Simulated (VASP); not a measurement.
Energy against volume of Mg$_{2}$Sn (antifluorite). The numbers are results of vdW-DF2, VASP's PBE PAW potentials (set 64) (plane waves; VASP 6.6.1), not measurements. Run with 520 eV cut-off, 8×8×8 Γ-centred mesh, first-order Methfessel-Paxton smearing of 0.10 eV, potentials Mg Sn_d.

| V (Å³/atom) | E (eV/atom) |
|---|---|
| 25.896 | -0.10473 |
| 26.723 | -0.11371 |
| 27.549 | -0.11659 |
| 28.376 | -0.11429 |

### Question
Fit these four points and predict the energy of the run at 29.202 Å³/atom.

### Answer
A cubic in V^(−2/3), the third-order Birch-Murnaghan form, passes through the four points with V0 = 27.57 Å³/atom and B0 = 33 GPa, and gives -0.1076 eV/atom there. The run gave -0.1075 eV/atom, +0.1 meV/atom from the fit; all five points give B0 = 33 GPa.

The compound is Mg2Sn in the antifluorite structure. It was relaxed first, which changed the volume by +7 %.
